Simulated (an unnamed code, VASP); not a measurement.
# Cross-check of LiPtF3 between VASP and the unnamed code, part 2 of 2

One calculation is typed for both programs; each brings its own data sets. How far apart do they land? The cell is generated by rule, not measured, and may not be a known phase. The cell is taken from a series of runs on this material, whose earlier steps may have relaxed, scaled, displaced or heated it; both programs get it as it stands.

VASP 6.6.1 and the unnamed code.

So far: The structure; VASP: zone-centre phonons, LDA.

## 2. VASP: zone-centre phonons, LDA (continued)

Level of this step: LDA; plane waves and PAW (Li_sv, Pt, F); invented cell (VASP).

Numbers of over 12 decimals in the logs are rounded to 6 here.

OUTCAR, selected parts (step 2):

```text
ion  position               nearest neighbor table
   1  0.500  0.500  0.500-   4 2.14   5 2.14   5 2.14   4 2.14   2 3.02   2 3.02   2 3.02   2 3.02

  LATTYP: Found a simple tetragonal cell.
 ALAT       =     4.2776016442
 C/A-ratio  =     0.9716909992

 Subroutine GETGRP returns: Found 16 space group operations
 (whereof 16 operations were pure point group operations)

The static configuration has the point symmetry D_4h.

 Found     75 irreducible k-points:

   k-points           NKPTS =     75   k-points in BZ     NKDIM =     75   number of bands    NBANDS=     23

   dimension x,y,z NGX =    40 NGY =   40 NGZ =   40
   dimension x,y,z NGXF=    80 NGYF=   80 NGZF=   80

   ENCUT  =  750.0 eV  55.12 Ry    7.42 a.u.   9.55  9.55  9.28*2*pi/ulx,y,z

   NELECT =      34.0000    total number of electrons

 k-points in reciprocal lattice and weights: Automatic mesh
   0.00000000  0.00000000  0.00000000       0.002
   0.12500000  0.00000000  0.00000000       0.008
   0.25000000  0.00000000  0.00000000       0.008
   0.37500000  0.00000000  0.00000000       0.008
   0.50000000  0.00000000  0.00000000       0.004
   0.12500000  0.12500000  0.00000000       0.008
   0.25000000  0.12500000  0.00000000       0.016
   0.37500000  0.12500000  0.00000000       0.016
   0.50000000  0.12500000  0.00000000       0.008
[...]
0.50000000  0.37500000  0.50000000       0.008
   0.50000000  0.50000000  0.50000000       0.002

 average (electrostatic) potential at core
       1 -66.7450       2 -71.7026       3 -77.6987       4 -78.6451       5 -78.6451

 POSITION                                       TOTAL-FORCE (eV/Angst)
 -----------------------------------------------------------------------------------
      2.13880      2.13880      2.07825         0.000000      0.000000      0.000000
      0.00000      0.00000      2.07825         0.000000      0.000000      0.000000
      0.00000      0.00000      0.00000         0.000000      0.000000      0.000000
      0.00000      2.13880      2.07825         0.000000      0.000000      0.000000
      2.13880      0.00000      2.07825         0.000000      0.000000      0.000000
 -----------------------------------------------------------------------------------
    total drift:                                0.000000      0.000000     -0.000000

 Eigenvectors and eigenvalues of the dynamical matrix
 ----------------------------------------------------

   1 f  =   15.919989 THz   100.028240 2PiTHz  531.033670 cm-1    65.839754 meV
             X         Y         Z           dx          dy          dz
      2.138801  2.138801  2.078254    -0.000000   -0.000000   -0.006795
      0.000000  0.000000  2.078254     0.000000    0.000000   -0.298319
      0.000000  0.000000  0.000000    -0.000000   -0.000000    0.954435
      0.000000  2.138801  2.078254    -0.000000   -0.000000    0.002626
      2.138801  0.000000  2.078254    -0.000000    0.000000    0.002626

   2 f  =   14.652501 THz    92.064381 2PiTHz  488.754834 cm-1    60.597849 meV
             X         Y         Z           dx          dy          dz
      2.138801  2.138801  2.078254     0.029080   -0.001666   -0.000000
      0.000000  0.000000  2.078254    -0.308402    0.017673    0.000000
      0.000000  0.000000  0.000000     0.006171   -0.000354   -0.000000
      0.000000  2.138801  2.078254     0.016472   -0.054379   -0.000000
      2.138801  0.000000  2.078254     0.948926   -0.000944   -0.000000

   3 f  =   14.652501 THz    92.064381 2PiTHz  488.754834 cm-1    60.597849 meV
             X         Y         Z           dx          dy          dz
      2.138801  2.138801  2.078254     0.001666    0.029080   -0.000000
      0.000000  0.000000  2.078254    -0.017673   -0.308402    0.000000
      0.000000  0.000000  0.000000     0.000354    0.006171    0.000000
      0.000000  2.138801  2.078254     0.000944    0.948926   -0.000000
      2.138801  0.000000  2.078254     0.054379    0.016472    0.000000

   4 f  =    6.168159 THz    38.755686 2PiTHz  205.747640 cm-1    25.509445 meV
             X         Y         Z           dx          dy          dz
      2.138801  2.138801  2.078254    -0.000000   -0.000000    0.655380
      0.000000  0.000000  2.078254     0.000000    0.000000    0.179048
      0.000000  0.000000  0.000000    -0.000000   -0.000000    0.063473
      0.000000  2.138801  2.078254    -0.000000    0.000000   -0.516909
      2.138801  0.000000  2.078254    -0.000000   -0.000000   -0.516909

   5 f  =    5.001478 THz    31.425211 2PiTHz  166.831336 cm-1    20.684440 meV
             X         Y         Z           dx          dy          dz
      2.138801  2.138801  2.078254     0.090496    0.652903    0.000000
      0.000000  0.000000  2.078254    -0.047567   -0.343183    0.000000
      0.000000  0.000000  0.000000     0.035296    0.254651    0.000000
      0.000000  2.138801  2.078254     0.082194   -0.143493    0.000000
      2.138801  0.000000  2.078254    -0.019889    0.593006   -0.000000

   6 f  =    5.001478 THz    31.425211 2PiTHz  166.831336 cm-1    20.684440 meV
             X         Y         Z           dx          dy          dz
      2.138801  2.138801  2.078254     0.652903   -0.090496    0.000000
      0.000000  0.000000  2.078254    -0.343183    0.047567    0.000000
      0.000000  0.000000  0.000000     0.254651   -0.035296    0.000000
      0.000000  2.138801  2.078254     0.593006    0.019889    0.000000
      2.138801  0.000000  2.078254    -0.143493   -0.082194   -0.000000

   7 f  =    4.833527 THz    30.369947 2PiTHz  161.229112 cm-1    19.989853 meV
             X         Y         Z           dx          dy          dz
      2.138801  2.138801  2.078254     0.000000    0.000000    0.000000
      0.000000  0.000000  2.078254    -0.000000   -0.000000    0.000000
      0.000000  0.000000  0.000000     0.000000    0.000000    0.000000
      0.000000  2.138801  2.078254     0.000000   -0.000000   -0.707107
      2.138801  0.000000  2.078254    -0.000000    0.000000    0.707107

   8 f  =    3.620390 THz    22.747584 2PiTHz  120.763224 cm-1    14.972725 meV
             X         Y         Z           dx          dy          dz
      2.138801  2.138801  2.078254     0.194660    0.000207   -0.000000
      0.000000  0.000000  2.078254     0.148815    0.000158    0.000000
      0.000000  0.000000  0.000000    -0.927048   -0.000984    0.000000
      0.000000  2.138801  2.078254     0.280438    0.000046    0.000000
      2.138801  0.000000  2.078254     0.043560    0.000298   -0.000000

   9 f  =    3.620390 THz    22.747584 2PiTHz  120.763224 cm-1    14.972725 meV
             X         Y         Z           dx          dy          dz
      2.138801  2.138801  2.078254     0.000207   -0.194660    0.000000
      0.000000  0.000000  2.078254     0.000158   -0.148815   -0.000000
      0.000000  0.000000  0.000000    -0.000984    0.927048   -0.000000
      0.000000  2.138801  2.078254     0.000298   -0.043560    0.000000
      2.138801  0.000000  2.078254     0.000046   -0.280438   -0.000000

  10 f  =    2.781442 THz    17.476317 2PiTHz   92.778926 cm-1    11.503116 meV
             X         Y         Z           dx          dy          dz
      2.138801  2.138801  2.078254    -0.000000   -0.000000    0.737824
      0.000000  0.000000  2.078254    -0.000000   -0.000000   -0.351865
      0.000000  0.000000  0.000000    -0.000000   -0.000000   -0.106929
      0.000000  2.138801  2.078254    -0.000000   -0.000000    0.400233
      2.138801  0.000000  2.078254    -0.000000   -0.000000    0.400233

  11 f  =    0.028696 THz     0.180303 2PiTHz    0.957201 cm-1     0.118678 meV
             X         Y         Z           dx          dy          dz
      2.138801  2.138801  2.078254    -0.015628    0.172580    0.000000
      0.000000  0.000000  2.078254    -0.078396    0.865754    0.000000
      0.000000  0.000000  0.000000    -0.024181    0.267036    0.000000
      0.000000  2.138801  2.078254    -0.023691    0.269804    0.000000
      2.138801  0.000000  2.078254    -0.024431    0.261630    0.000000

  12 f  =    0.028696 THz     0.180303 2PiTHz    0.957201 cm-1     0.118678 meV
             X         Y         Z           dx          dy          dz
      2.138801  2.138801  2.078254     0.172580    0.015628   -0.000000
      0.000000  0.000000  2.078254     0.865754    0.078396   -0.000000
      0.000000  0.000000  0.000000     0.267036    0.024181   -0.000000
      0.000000  2.138801  2.078254     0.261630    0.024431   -0.000000
      2.138801  0.000000  2.078254     0.269804    0.023691   -0.000000

  13 f/i=    0.011109 THz     0.069802 2PiTHz    0.370565 cm-1     0.045944 meV
             X         Y         Z           dx          dy          dz
      2.138801  2.138801  2.078254    -0.000000    0.000000   -0.161386
      0.000000  0.000000  2.078254    -0.000000    0.000000   -0.868987
      0.000000  0.000000  0.000000    -0.000000    0.000000   -0.271277
      0.000000  2.138801  2.078254    -0.000000    0.000000   -0.269466
      2.138801  0.000000  2.078254    -0.000000    0.000000   -0.269466

  14 f/i=    2.470711 THz    15.523936 2PiTHz   82.414055 cm-1    10.218036 meV
             X         Y         Z           dx          dy          dz
      2.138801  2.138801  2.078254    -0.083526   -0.699844   -0.000000
      0.000000  0.000000  2.078254    -0.009712   -0.081377   -0.000000
      0.000000  0.000000  0.000000     0.005993    0.050211   -0.000000
      0.000000  2.138801  2.078254     0.083265   -0.017438   -0.000000
      2.138801  0.000000  2.078254    -0.002081    0.697658   -0.000000

  15 f/i=    2.470711 THz    15.523936 2PiTHz   82.414055 cm-1    10.218036 meV
             X         Y         Z           dx          dy          dz
      2.138801  2.138801  2.078254    -0.699844    0.083526   -0.000000
      0.000000  0.000000  2.078254    -0.081377    0.009712    0.000000
      0.000000  0.000000  0.000000     0.050211   -0.005993   -0.000000
      0.000000  2.138801  2.078254     0.697658    0.002081   -0.000000
      2.138801  0.000000  2.078254    -0.017438   -0.083265   -0.000000

 ELASTIC MODULI CONTR FROM IONIC RELAXATION (kBar)
 Direction    XX          YY          ZZ          XY          YZ          ZX
 --------------------------------------------------------------------------------
 XX           0.0000      0.0000      0.0000      0.0000      0.0000      0.0000
 YY           0.0000      0.0000      0.0000      0.0000      0.0000      0.0000
 ZZ           0.0000      0.0000      0.0000      0.0000      0.0000      0.0000
 XY           0.0000      0.0000      0.0000      0.0000      0.0000      0.0000
 YZ           0.0000      0.0000      0.0000      0.0000      0.0000      0.0000
 ZX           0.0000      0.0000      0.0000      0.0000      0.0000      0.0000
 --------------------------------------------------------------------------------
```

## 3. The unnamed code: zone-centre phonons, LDA

The unnamed code runs on its default PAW (the set named soft_2) files.

The same cell, functional (in two slightly different forms), mesh and smearing now go to the unnamed code, which takes its cutoff from its data sets.

Input file input.yaml:

```yaml
crystal:
  lattice:
    - [4.2776016442, 0.0, 0.0]
    - [0.0, 4.2776016442, 0.0]
    - [0.0, 0.0, 4.1565070158]
  atoms:
    - { symbol: Li, position: [0.5, 0.5, 0.5] }
    - { symbol: Pt, position: [0.0, 0.0, 0.5] }
    - { symbol: F, position: [0.0, 0.0, 0.0] }
    - { symbol: F, position: [0.0, 0.5, 0.5] }
    - { symbol: F, position: [0.5, 0.0, 0.5] }
kpoints:
  mp_grid: { grid: [8, 8, 8] }
hamiltonian:
  xc: lda
scf:
  occupations: { method: methfessel_paxton, width: 0.2 }
output:
  eigenvalues: true
phonons:
  method: dfpt
```

On the command line:

```sh
$ dft run input.yaml --threads 8 --pin off --max-ram 14336MiB --backend cpu --events-out ev --progress --plain --runs-dir out
```

Log:

```text
zone centre: on kpoints.mp_grid the ground state, and the responses unless they are solved on pairs of k-points, stand on 125 of the mesh's 512 k-points, reduced under 8 symmetry operations, with k and −k counted as one. Each operation leaves every solved displacement unchanged or reverses it
Engine: dft, aarch64-unknown-linux-gnu
Pseudopotentials: kind: paw
Pseudopotential: Li, paw, valence charge 3, recommended cutoff 420 eV (normal), Li.paw
Pseudopotential: Pt, paw, valence charge 18, recommended cutoff 420 eV (normal), Pt.paw
Pseudopotential: F, paw, valence charge 7, recommended cutoff 420 eV (normal), F.paw
Functional definition: SPW92
  exchange = slater_x
  correlation = pw_c
Crystal: 5 atoms, lattice volume = 76.055 Å³
Basis set: ecut = 420 eV, 1477 PW (Γ), exchange–correlation on 60×60×60 points (8 copies of the dense FFT grid, shifted against one another)
Bands: 26, of which v1, the nominal top of the filled ones, is band 21 counted from 1 (20 counted from 0)
Symmetry: 16 space group operations
k-points: 125 of 512 (irreducible under 8 space group operations)
Non-local potential: Li, projectors of the file, l = 0: 3, l = 1: 2, l = 2: 1
Non-local potential: Pt, projectors of the file, l = 0: 3, l = 1: 2, l = 2: 2, l = 3: 1
Non-local potential: F, projectors of the file, l = 0: 2, l = 1: 2, l = 2: 1
PAW form: soft (Blöchl's): semilocal exchange-correlation on the pseudo side does not see the compensation charge
PAW frozen core: Pt, regenerated for the run's functional, and the local potential with it (the file was generated under x = pbe(κ = 0.804, μ = 0.219515), c = pbe(β = 0.066725))
PAW frozen core: F, regenerated for the run's functional, and the local potential with it (the file was generated under x = pbe(κ = 0.804, μ = 0.219515), c = pbe(β = 0.066725))
PAW one-centre angular grid: Li, 110 points (default); XC on 64 Gauss nodes
PAW one-centre angular grid: Pt, 590 points (default); XC on 64 Gauss nodes
PAW one-centre angular grid: F, 110 points (default); XC on 64 Gauss nodes
Initial density: superposition of atomic densities (neutral atoms: chi_scale 0, normalization atom), corrected by the library's trained network
Initial wavefunctions: pseudopotential atomic-orbital guess
Functional: x = slater, c = lda
SCF iter   1: F=—  HF=-14826.314518 eV  |F-HF|=—  |Δ(HF+E_count)|=         —  Δρ=1.73e-2  dr2=1.46e-1  ethr=1.77e-3  ⟨swp⟩=5.2  Hψ=13425  notcnv=0
preconditioner: auto → none  [metal: Δε(μ)=0.094 eV  Ē_g=13.083 eV  σ=0.200 eV  W_gap=0.37  n_scr=18 (ndim 8)  ℏωp=24.1 eV  f_vac=0.299  D(μ)=0.87/eV (n_scr^D=0)  sad-step TF]
SCF iter   2: F=—  HF=-14826.272408 eV  |F-HF|=—  |Δ(HF+E_count)|=   4.21e-2  S|Δr|=    0.00e0  Δρ=4.36e-3  dr2=7.31e-3  ethr=3.48e-4  ⟨swp⟩=2.1  Hψ=6178  notcnv=0  defer=39
preconditioner: auto → LDOS  [metal: Δε(μ)=0.060 eV  Ē_g=13.205 eV  σ=0.200 eV  W_gap=0.24  n_scr=18 (ndim 8)  ℏωp=24.1 eV  f_vac=0.297  D(μ)=0.97/eV (n_scr^D=6)  β→1.0]
SCF iter   3: F=—  HF=-14826.269692 eV  |F-HF|=—  |Δ(HF+E_count)|=   2.72e-3  S|Δr|=    0.00e0  Δρ=1.07e-3  dr2=3.00e-4  ethr=1.74e-5  ⟨swp⟩=2.0  Hψ=5330  notcnv=0  defer=40
SCF iter   4: F=—  HF=-14826.269624 eV  |F-HF|=—  |Δ(HF+E_count)|=   6.86e-5  S|Δr|=    0.00e0  Δρ=3.13e-4  dr2=5.09e-5  ethr=7.14e-7  ⟨swp⟩=2.0  Hψ=5835  notcnv=0  defer=40
SCF iter   5: F=—  HF=-14826.269608 eV  |F-HF|=—  |Δ(HF+E_count)|=   1.54e-5  S|Δr|=    0.00e0  Δρ=4.93e-5  dr2=1.11e-6  ethr=1.21e-7  ⟨swp⟩=2.0  Hψ=4779  notcnv=0  defer=40
SCF iter   6: F=—  HF=-14826.269608 eV  |F-HF|=—  |Δ(HF+E_count)|=   4.52e-7  S|Δr|=    0.00e0  Δρ=1.22e-5  dr2=5.18e-8  ethr=2.65e-9  ⟨swp⟩=2.0  Hψ=4792  notcnv=0  defer=40
SCF iter   7: F=—  HF=-14826.269608 eV  |F-HF|=—  |Δ(HF+E_count)|=   2.64e-9  S|Δr|=    0.00e0  Δρ=2.25e-6  dr2=1.84e-9  ethr=1.23e-10  ⟨swp⟩=2.0  Hψ=4748  notcnv=0  defer=40
SCF iter   8: F=—  HF=-14826.269608 eV  |F-HF|=—  |Δ(HF+E_count)|=  4.87e-10  S|Δr|=    0.00e0  Δρ=3.44e-7  dr2=5.12e-11  ethr=4.39e-12  ⟨swp⟩=2.0  Hψ=4566  notcnv=0  defer=40
SCF iter   9: F=-14826.269608 eV  HF=-14826.269608 eV  |F-HF|=3.64e-12  |Δ(HF+E_count)|=  7.28e-12  S|Δr|=    0.00e0  Δρ=6.60e-8  dr2=6.56e-13  ethr=1.00e-12  ⟨swp⟩=6.9  Hψ=14120  notcnv=0
SCF 1 converged in 9 iterations: F = -14826.269608 eV  dr2 = 6.56e-13
  greatest PAW one-centre occupation: 1.000 electrons in one spin orbital (limit 2), on the Li atom at site 0 (counted from 0), in its partial waves of l = 0
DFPT response loops at Γ: preconditioner auto → none (partly filled bands, converged f_vac=0.292); β = 0.50; Broyden in place of MSR1
SCF converged after 9 iterations
Stability not checked: this state was not tested for a lower state beside it, because cold or Methfessel-Paxton smearing, or corrected tetrahedra, fill the levels in a way that the test cannot read (fill_not_monotonic; see scf.lower_state_search)
Free energy (F): -14826.269608 eV
Harris-Foulkes:  -14826.269608 eV  (|F-HF|=3.64e-12)
Internal energy: -14826.271241 eV  (E = F + TS)
E sigma→0 (E₀):  -14826.270016 eV
Entropy (-TS):   0.001633 eV (0.327 meV/atom)
Fermi energy:    5.571377 eV
--- Per-component energies (eV) ---
  E_band       = -641.521938
  E_kinetic    = 1273.306352
  E_local      = -5464.955004  (includes V_loc(G=0)·N_el)
  E_nonlocal   = 405.398163
  E_hartree    = 2132.863358
  E_xc         = -501.115572
  E_vxc        = -614.438514  (∫ρ·V_xc dr)
  E_paw        = -9758.623412  (= ΣΔE_a)
  E_vpaw       = -506.565743  (= ΣTr[D̂ρ^β])
  E_aug_tail   = 0.006077  (compensation charges beyond the density's cutoff)
  E_ewald      = -2913.954827
  E_core_change = 0.803625  (= ΣΔE_core)
  E_smearing   = 0.001633  (= −TS)
  E_closure    = -0.000000  (closes the sum)
  Σ components = -14826.269608   (vs F -14826.269608, Δ=0.00e0)
--- Band table (eV; the first three rows and the last of 125) ---
  k-point 0: bands = [... 17 lower, 2.8866, 3.1040, 3.1040, 3.9751, 4.1276, 6.0303, 11.1582, 13.3902, ... 1 higher]
  k-point 1: bands = [... 17 lower, 2.8896, 3.3391, 3.3391, 3.9769, 4.4287, 6.3914, 11.0352, 13.4225, ... 1 higher]
  k-point 2: bands = [... 17 lower, 2.8967, 3.8186, 3.8186, 3.9811, 4.8368, 7.3604, 10.6859, 13.6507, ... 1 higher]
  k-point 124: bands = [... 17 lower, 4.3980, 4.8340, 4.8340, 7.2087, 7.8000, 9.4808, 11.4588, 11.4588, ... 1 higher]
--- Phonons (Γ-DFPT): 9 representative perturbations + reference, on 125 of 512 k-points (Σ response iterations 29) ---
  k mesh reduced under 8 symmetry operations, with k and −k counted as one. Each operation leaves every solved displacement unchanged or reverses it
  ASR residual: 2.776e-5 → 0.000e0 eV/Å²; symmetrization residual: 1.427e-6 eV/Å²
  ASR residual per site (eV/Å²): 3.63e-6 2.57e-5 2.78e-5 2.68e-5 2.68e-5
  Γ frequencies (cm⁻¹): -88.70 -88.70 0.00 0.00 0.00 92.73 120.94 120.94 162.04 165.40 165.40 205.59 478.18 478.18 516.60
  non-analytic LO–TO correction: not included (Born effective charges unavailable; polar crystals: no LO–TO splitting at Γ)
```

Elapsed: 51 s, on 8 threads of Arm Neoverse N1, shared host; peak memory 0.97 GiB.

## 4. Side by side

Known differences besides the potentials themselves: the data sets hold 42 valence electrons in the unnamed code (on its default PAW (the set named soft_2) files) and 34 in VASP; the cutoff is 420 eV in the unnamed code and 750 eV in VASP; VASP's log shows a relativistic correction to its local exchange, the unnamed code's none. Total energies have different zeros and are not compared.

The two programs side by side:

```csv
quantity,unnamed code,VASP,difference
"optical mode 1 to 2 (imaginary, printed as negative) (cm⁻¹)",-88.7,-82.4,-6.3
optical mode 3 (cm⁻¹),92.7,92.8,-0.05 %
optical mode 4 to 5 (cm⁻¹),120.9,120.8,+0.15 %
optical mode 6 (cm⁻¹),162.0,161.2,+0.50 %
optical mode 7 to 8 (cm⁻¹),165.4,166.8,-0.86 %
optical mode 9 (cm⁻¹),205.6,205.7,-0.08 %
optical mode 10 to 11 (cm⁻¹),478.2,488.8,-2.16 %
optical mode 12 (cm⁻¹),516.6,531.0,-2.72 %
```

Modes are paired by rising frequency, not by their patterns, so a pair may set unlike modes beside each other; they are those without the splitting of longitudinal modes.

## 5. Summary of results

```json
{
 "r.m.s. difference of the optical zone-centre modes, each program's sorted by frequency (zone-centre phonons, LDA)": "6.6 cm⁻¹",
 "difference in optical mode 12 (zone-centre phonons, LDA)": "-2.7 %"
}
```

The r.m.s. difference of the optical zone-centre modes, each program's sorted by frequency is 6.6 cm⁻¹ (zone-centre phonons, LDA). The data sets hold unlike numbers of valence electrons (42 in the unnamed code and 34 in VASP), so part of the differences may come from the potentials. Among the rows given in per cent, the largest difference of the zone-centre phonons, LDA pair is in optical mode 12, -2.7 %. Such differences can come from data sets, numerical settings and the points named under the comparisons, not from the functional's error against experiment.

[Lines on the potential files, build, host, timing and source positions are cut from VASP's logs without a mark.]

[Logs are printed without paths, hosts, clocks, repeated set-up lines and the standing remarks that a program may print on its own settings, such as how far it seeks lower states.]

[Hosts, paths, dates, database ids (printed as entryN), source tags and the programs' standing remarks are cut or masked in the printed files.]

[VASP runs that did not converge can be left out without a line of their own.]
